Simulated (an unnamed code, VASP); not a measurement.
**Zn2W (Zn2W in the AlB2 type) in two plane-wave programs**

Aim: how closely do two programs agree when they are given the same cell, functional and k mesh? The cell is generated by rule, not measured, and may not be a known phase. The cell is taken from a series of runs on this material, whose earlier steps may have relaxed, scaled, displaced or heated it; both programs get it as it stands.

Method: plane waves, with VASP 6.6.1 beside it; PBE, in the unnamed code.

### 1. The starting structure

The structure is hexagonal, space group P6/mmm (No. 191). The conventional cell has a = 4.290 Å, b = 4.290 Å, c = 2.763 Å, α = 90.00°, β = 90.00°, γ = 120.00°. Nearest to W lie 2 W at 2.76 Å and 12 Zn at 2.84 Å. Nearest to Zn lie 5 Zn at 2.48 to 2.76 Å and 6 W at 2.84 Å. Farther neighbours are not listed.

Structure file:

```xyz
3
Lattice="4.2900 0.0000 0.0000 -2.1450 3.7152 0.0000 0.0000 0.0000 2.7628" Properties=species:S:1:pos:R:3 pbc="T T T"
W     0.0000    0.0000    0.0000
Zn    0.0000    2.4768    1.3814
Zn    2.1450    1.2384    1.3814
```

### 2. VASP: zone-centre phonons, PBE

Second derivatives magnify differences that forces hide, and they need a tight electronic threshold.

Lines of VASP's logs that name or quote its potential files are left out.

INCAR reads:

```
SYSTEM = Zn2W
PREC = Accurate
ENCUT = 600
EDIFF = 1E-08
NELM = 120
ISMEAR = 1
SIGMA = 0.2
LREAL = .FALSE.
ALGO = Normal
GGA = PE
NBANDS = 21
LASPH = .TRUE.
LORBIT = 11
LWAVE = .FALSE.
LCHARG = .FALSE.
ISIF = 2
IBRION = 8
GGA_COMPAT = .FALSE.
```

POSCAR reads:

```
Zn2W
1.0
    4.2899918283      0.0000033478      0.0000000000
   -2.1449988135      3.7152402314      0.0000000000
    0.0000000000      0.0000000000      2.7628422975
W Zn
1 2
Direct
    0.0000000000      0.0000000000      0.0000000000
    0.3333333333      0.6666666667      0.5000000000
    0.6666666667      0.3333333333      0.5000000000
```

KPOINTS reads:

```
Automatic mesh
0
Gamma
4 4 6
0 0 0
```

Potentials, in the order of the species: W and Zn (PBE family, release 64).

The run is started by

```bash
$ mpirun -np 1 vasp_std
```

Numbers of over 12 decimals in the logs are rounded to 6 here.

The log of the run:

```text
[banner, memory and clock lines left out]
running    1 mpi-ranks, on    1 nodes
 distrk:  each k-point on    1 cores,    1 groups
 distr:  one band on    1 cores,    1 groups

 POSCAR found type information on POSCAR W Zn
 POSCAR found :  2 types and       3 ions
 LDA part: xc-table for (Slater+PW92), standard interpolation
 POSCAR, INCAR and KPOINTS ok, starting setup
 FFT: planning ... GRIDC
 FFT: planning ... GRID_SOFT
 FFT: planning ... GRID
 WAVECAR not read
 entering main loop
       N       E                     dE             d eps       ncg     rms          rms(c)
DAV:   1     0.173924162117E+03    0.17392E+03   -0.16321E+04   680   0.225E+03
DAV:   2    -0.205987946748E+01   -0.17598E+03   -0.16886E+03   677   0.383E+02
DAV:   3    -0.148643751938E+02   -0.12804E+02   -0.12282E+02   793   0.107E+02
DAV:   4    -0.151090729283E+02   -0.24470E+00   -0.24340E+00   727   0.132E+01
DAV:   5    -0.151110163440E+02   -0.19434E-02   -0.19432E-02   783   0.934E-01    0.161E+01
DAV:   6    -0.142182087652E+02    0.89281E+00   -0.22324E+00   869   0.293E+01    0.844E+00
DAV:   7    -0.141020978812E+02    0.11611E+00   -0.41070E-01   846   0.708E+00    0.141E+00
DAV:   8    -0.140788202666E+02    0.23278E-01   -0.71304E-02   879   0.524E+00    0.107E+00
DAV:   9    -0.140750227477E+02    0.37975E-02   -0.98799E-03   737   0.147E+00    0.204E-01
DAV:  10    -0.140747816341E+02    0.24111E-03   -0.70343E-04   779   0.222E-01    0.120E-01
DAV:  11    -0.140747502544E+02    0.31380E-04   -0.13393E-04   882   0.121E-01    0.226E-02
DAV:  12    -0.140747495253E+02    0.72915E-06   -0.13369E-05   740   0.285E-02    0.440E-03
DAV:  13    -0.140747496991E+02   -0.17378E-06   -0.44749E-07   783   0.599E-03    0.994E-04
DAV:  14    -0.140747495805E+02    0.11853E-06   -0.25996E-08   695   0.145E-03    0.323E-04
DAV:  15    -0.140747495067E+02    0.73805E-07   -0.14178E-09   376   0.393E-04    0.154E-04
DAV:  16    -0.140747495114E+02   -0.46498E-08   -0.55295E-10   351   0.442E-04
   1 F= -.14074750E+02 E0= -.14068383E+02  d E =-.191005E-01
 Linear response reoptimize wavefunctions to high precision
DAV:   1    -0.140747495075E+02    0.38322E-08   -0.18075E-10   376   0.154E-04
DAV:   2    -0.140747495075E+02    0.34106E-10   -0.32243E-11   346   0.417E-05
 Linear response DOF=           4
 Linear response progress:
  Degree of freedom:   1/  4
       N       E                     dE             d eps       ncg     rms          rms(c)
RMM:   1    -0.124162912188E+00   -0.12416E+00   -0.76385E-02  2440   0.139E+00
RMM:   2    -0.123642312456E+00    0.52060E-03   -0.40587E-03  1669   0.416E-01    0.116E-01
RMM:   3    -0.123558627633E+00    0.83685E-04   -0.29012E-04  1951   0.105E-01    0.669E-02
RMM:   4    -0.123676829202E+00   -0.11820E-03   -0.17702E-04  1920   0.762E-02    0.839E-03
RMM:   5    -0.123666668433E+00    0.10161E-04   -0.10497E-05  1944   0.150E-02    0.359E-03
RMM:   6    -0.123661101033E+00    0.55674E-05   -0.11692E-06  1982   0.501E-03    0.128E-03
RMM:   7    -0.123654833774E+00    0.62673E-05   -0.17722E-07  1970   0.201E-03    0.247E-04
RMM:   8    -0.123654505810E+00    0.32796E-06   -0.27797E-08  1991   0.587E-04    0.169E-04
RMM:   9    -0.123653343574E+00    0.11622E-05   -0.70208E-09  1921   0.334E-04    0.587E-05
RMM:  10    -0.123653201485E+00    0.14209E-06   -0.14504E-09  1810   0.119E-04    0.915E-06
RMM:  11    -0.123653177195E+00    0.24290E-07   -0.52288E-10  2041   0.320E-05    0.598E-06
RMM:  12    -0.123653170605E+00    0.65906E-08    0.34536E-10  1515   0.875E-06    0.333E-06
 first order change of Fermi-energy   0.75498E-03
 force on displaced ion       1 direction 1 :  -7.526  -0.000   0.000
 Linear response progress:
  Degree of freedom:   2/  4
       N       E                     dE             d eps       ncg     rms          rms(c)
RMM:   1    -0.109468898347E+00   -0.10947E+00   -0.83662E-02  1227   0.126E+00
RMM:   2    -0.109214621452E+00    0.25428E-03   -0.41960E-03  1028   0.305E-01    0.149E-01
RMM:   3    -0.108200441689E+00    0.10142E-02   -0.32195E-04  1041   0.889E-02    0.867E-02
RMM:   4    -0.107645953324E+00    0.55449E-03   -0.68277E-04  1090   0.106E-01    0.148E-02
RMM:   5    -0.107667104906E+00   -0.21152E-04   -0.72077E-06  1067   0.151E-02    0.861E-03
RMM:   6    -0.107674599208E+00   -0.74943E-05   -0.70715E-07  1102   0.530E-03    0.183E-03
RMM:   7    -0.107675945412E+00   -0.13462E-05   -0.15955E-07   989   0.183E-03    0.233E-04
RMM:   8    -0.107675241648E+00    0.70376E-06   -0.11920E-08  1125   0.619E-04    0.144E-04
RMM:   9    -0.107674852178E+00    0.38947E-06   -0.18532E-09   978   0.215E-04    0.285E-05
RMM:  10    -0.107674858338E+00   -0.61600E-08   -0.57190E-11  1149   0.593E-05    0.701E-06
 first order change of Fermi-energy   0.47742E-03
 force on displaced ion       1 direction 3 :  -0.000   0.000  -4.669
 Linear response progress:
  Degree of freedom:   3/  4
       N       E                     dE             d eps       ncg     rms          rms(c)
RMM:   1    -0.213706301387E+00   -0.21371E+00    0.11869E-02  2467   0.209E+00
RMM:   2    -0.211982520778E+00    0.17238E-02   -0.14307E-03  2323   0.493E-01    0.963E-02
RMM:   3    -0.211970646051E+00    0.11875E-04   -0.17867E-04  2843   0.887E-02    0.484E-02
RMM:   4    -0.211953849850E+00    0.16796E-04   -0.30807E-05  3003   0.306E-02    0.191E-02
RMM:   5    -0.211931828135E+00    0.22022E-04   -0.59893E-06  2945   0.160E-02    0.288E-03
RMM:   6    -0.211936290445E+00   -0.44623E-05   -0.52347E-07  2898   0.355E-03    0.670E-04
RMM:   7    -0.211937597615E+00   -0.13072E-05   -0.18567E-07  2602   0.140E-03    0.278E-04
RMM:   8    -0.211938080297E+00   -0.48268E-06   -0.16850E-08  3045   0.536E-04    0.102E-04
RMM:   9    -0.211937742233E+00    0.33806E-06   -0.12893E-08  3033   0.187E-04    0.211E-05
RMM:  10    -0.211937677465E+00    0.64768E-07    0.24578E-09  2965   0.601E-05    0.964E-06
RMM:  11    -0.211937614240E+00    0.63225E-07   -0.90141E-09  2932   0.239E-05    0.224E-06
RMM:  12    -0.211937604221E+00    0.10019E-07   -0.66966E-10  2438   0.100E-05    0.966E-07
RMM:  13    -0.211937601877E+00    0.23442E-08   -0.24648E-09  1778   0.450E-06    0.264E-07
 first order change of Fermi-energy   0.11462E-03
 force on displaced ion       2 direction 1 :  -8.641  -0.009   0.000
 Linear response progress:
  Degree of freedom:   4/  4
       N       E                     dE             d eps       ncg     rms          rms(c)
RMM:   1    -0.203541829841E+00   -0.20354E+00    0.22655E-02  1095   0.199E+00
RMM:   2    -0.202717236998E+00    0.82459E-03   -0.97715E-04  1038   0.379E-01    0.521E-02
RMM:   3    -0.202556539558E+00    0.16070E-03   -0.59911E-05  1307   0.597E-02    0.316E-02
RMM:   4    -0.202397679070E+00    0.15886E-03   -0.39989E-05  1260   0.443E-02    0.376E-03
RMM:   5    -0.202410977231E+00   -0.13298E-04   -0.98831E-07  1287   0.579E-03    0.225E-03
RMM:   6    -0.202421192230E+00   -0.10215E-04   -0.19337E-07  1268   0.258E-03    0.285E-04
RMM:   7    -0.202420555429E+00    0.63680E-06   -0.25559E-08  1163   0.830E-04    0.123E-04
RMM:   8    -0.202419850905E+00    0.70452E-06   -0.31591E-09  1333   0.303E-04    0.324E-05
RMM:   9    -0.202419435328E+00    0.41558E-06   -0.57862E-09  1324   0.937E-05    0.913E-06
RMM:  10    -0.202419384685E+00    0.50644E-07   -0.29933E-09  1313   0.362E-05    0.402E-06
RMM:  11    -0.202419386614E+00   -0.19298E-08   -0.32918E-09  1291   0.165E-05    0.127E-06
 first order change of Fermi-energy  -0.50877E-04
 force on displaced ion       2 direction 3 :  -0.000  -0.000  -2.000
 Linear response finished
```

Parts of OUTCAR (step 2):

```text
ion  position               nearest neighbor table
   1  0.000  0.000  0.000-   2 2.84   3 2.84   2 2.84   3 2.84   3 2.84   3 2.84   2 2.84   2 2.84
                             3 2.84   3 2.84   2 2.84   2 2.84
   2  0.333  0.667  0.500-   3 2.48   3 2.48   3 2.48   1 2.84   1 2.84   1 2.84   1 2.84   1 2.84
                             1 2.84
   3  0.667  0.333  0.500-   2 2.48   2 2.48   2 2.48   1 2.84   1 2.84   1 2.84   1 2.84   1 2.84
                             1 2.84

  LATTYP: Found a hexagonal cell.
 ALAT       =     4.2899918283
 C/A-ratio  =     0.6440204103

 Subroutine GETGRP returns: Found 24 space group operations
 (whereof 24 operations were pure point group operations)

The static configuration has the point symmetry D_6h.

 Found     16 irreducible k-points:

   k-points           NKPTS =     16   k-points in BZ     NKDIM =     16   number of bands    NBANDS=     21

   dimension x,y,z NGX =    36 NGY =   36 NGZ =   24
   dimension x,y,z NGXF=    72 NGYF=   72 NGZF=   48

   ENCUT  =  600.0 eV  44.10 Ry    6.64 a.u.   8.57  8.57  5.52*2*pi/ulx,y,z

   NELECT =      30.0000    total number of electrons

 k-points in reciprocal lattice and weights: Automatic mesh
   0.00000000  0.00000000  0.00000000       0.010
   0.25000000  0.00000000  0.00000000       0.062
   0.50000000  0.00000000  0.00000000       0.031
   0.25000000  0.25000000  0.00000000       0.062
   0.00000000  0.00000000  0.16666667       0.021
   0.25000000  0.00000000  0.16666667       0.125
   0.50000000  0.00000000  0.16666667       0.062
   0.25000000  0.25000000  0.16666667       0.125
   0.00000000  0.00000000  0.33333333       0.021
[...]
0.50000000  0.00000000  0.50000000       0.031
   0.25000000  0.25000000  0.50000000       0.062

 average (electrostatic) potential at core
       1 -41.0433       2 -34.8893       3 -34.8893

  Total        0.1440108      0.1440108     -0.6646043     -0.0000000      0.0000000     -0.0000000
  in kB        5.2396954      5.2396954    -24.1809881     -0.0000000      0.0000000     -0.0000000
  external PRESSURE =      -4.5671991 kB  Pullay stress =       0.0000000 kB

  energy-cutoff  :      600.00
  volume of cell :       44.04
      direct lattice vectors                 reciprocal lattice vectors
     4.289991828  0.000003348  0.000000000     0.233100572  0.134580921  0.000000000
    -2.144998813  3.715240231  0.000000000    -0.000000210  0.269161477  0.000000000
     0.000000000  0.000000000  2.762842298     0.000000000  0.000000000  0.361946102

 POSITION                                       TOTAL-FORCE (eV/Angst)
 -----------------------------------------------------------------------------------
      0.00000      0.00000      0.00000        -0.000000     -0.000000      0.000000
     -0.00000      2.47683      1.38142         0.000000     -0.000000      0.000000
      2.14499      1.23842      1.38142        -0.000000      0.000000      0.000000
 -----------------------------------------------------------------------------------
    total drift:                                0.000000      0.000000     -0.000000

 Eigenvectors and eigenvalues of the dynamical matrix
 ----------------------------------------------------

   1 f  =    7.115487 THz    44.707923 2PiTHz  237.347094 cm-1    29.427276 meV
             X         Y         Z           dx          dy          dz
      0.000000  0.000000  0.000000    -0.000000   -0.000000    0.000000
     -0.000002  2.476828  1.381421    -0.602288    0.370472   -0.000000
      2.144995  1.238416  1.381421     0.602288   -0.370472    0.000000

   2 f  =    7.115487 THz    44.707923 2PiTHz  237.347094 cm-1    29.427276 meV
             X         Y         Z           dx          dy          dz
      0.000000  0.000000  0.000000     0.000000    0.000000    0.000000
     -0.000002  2.476828  1.381421     0.370472    0.602288    0.000000
      2.144995  1.238416  1.381421    -0.370472   -0.602288    0.000000

   3 f  =    4.895545 THz    30.759614 2PiTHz  163.297791 cm-1    20.246337 meV
             X         Y         Z           dx          dy          dz
      0.000000  0.000000  0.000000    -0.550314    0.338500   -0.000000
     -0.000002  2.476828  1.381421     0.459705   -0.282767   -0.000000
      2.144995  1.238416  1.381421     0.459705   -0.282767   -0.000000

   4 f  =    4.895545 THz    30.759614 2PiTHz  163.297791 cm-1    20.246337 meV
             X         Y         Z           dx          dy          dz
      0.000000  0.000000  0.000000    -0.338500   -0.550314   -0.000000
     -0.000002  2.476828  1.381421     0.282767    0.459705   -0.000000
      2.144995  1.238416  1.381421     0.282767    0.459705   -0.000000

   5 f  =    3.845883 THz    24.164397 2PiTHz  128.284855 cm-1    15.905288 meV
             X         Y         Z           dx          dy          dz
      0.000000  0.000000  0.000000    -0.000000   -0.000000   -0.647809
     -0.000002  2.476828  1.381421     0.000000   -0.000000    0.538676
      2.144995  1.238416  1.381421     0.000000    0.000000    0.538676

   6 f  =    2.522842 THz    15.851485 2PiTHz   84.152957 cm-1    10.433632 meV
             X         Y         Z           dx          dy          dz
      0.000000  0.000000  0.000000    -0.000000   -0.000000    0.000000
     -0.000002  2.476828  1.381421    -0.000000   -0.000000    0.707107
      2.144995  1.238416  1.381421    -0.000000   -0.000000   -0.707107

   7 f/i=    0.008763 THz     0.055060 2PiTHz    0.292303 cm-1     0.036241 meV
             X         Y         Z           dx          dy          dz
      0.000000  0.000000  0.000000     0.736141   -0.201665   -0.000000
     -0.000002  2.476828  1.381421     0.440617   -0.120707   -0.000000
      2.144995  1.238416  1.381421     0.440617   -0.120707   -0.000000

   8 f/i=    0.008763 THz     0.055060 2PiTHz    0.292303 cm-1     0.036241 meV
             X         Y         Z           dx          dy          dz
      0.000000  0.000000  0.000000    -0.201665   -0.736141   -0.000000
     -0.000002  2.476828  1.381421    -0.120707   -0.440617   -0.000000
      2.144995  1.238416  1.381421    -0.120707   -0.440617   -0.000000

   9 f/i=    0.015574 THz     0.097855 2PiTHz    0.519499 cm-1     0.064410 meV
             X         Y         Z           dx          dy          dz
      0.000000  0.000000  0.000000    -0.000000    0.000000   -0.761802
     -0.000002  2.476828  1.381421    -0.000000    0.000000   -0.458070
      2.144995  1.238416  1.381421    -0.000000    0.000000   -0.458070

 ELASTIC MODULI CONTR FROM IONIC RELAXATION (kBar)
 Direction    XX          YY          ZZ          XY          YZ          ZX
 --------------------------------------------------------------------------------
 XX          -4.3215      4.3215      0.0000      0.0000      0.0000      0.0000
 YY           4.3215     -4.3215     -0.0000      0.0000      0.0000     -0.0000
 ZZ           0.0000     -0.0000     -0.0000     -0.0000      0.0000     -0.0000
 XY           0.0000      0.0000     -0.0000     -4.3215      0.0000     -0.0000
 YZ           0.0000      0.0000      0.0000      0.0000      0.0000      0.0000
 ZX           0.0000     -0.0000     -0.0000     -0.0000      0.0000     -0.0000
 --------------------------------------------------------------------------------
```

(Continued in part 2 of 2.)

[Lines on the potential files, build, host, timing and source positions are cut from VASP's logs without a mark.]

[Logs are printed without paths, hosts, clocks, repeated set-up lines and the standing remarks that a program may print on its own settings, such as how far it seeks lower states.]

[Hosts, paths, dates, database ids (printed as entryN), source tags and the programs' standing remarks are cut or masked in the printed files.]

[VASP runs that did not converge can be left out without a line of their own.]
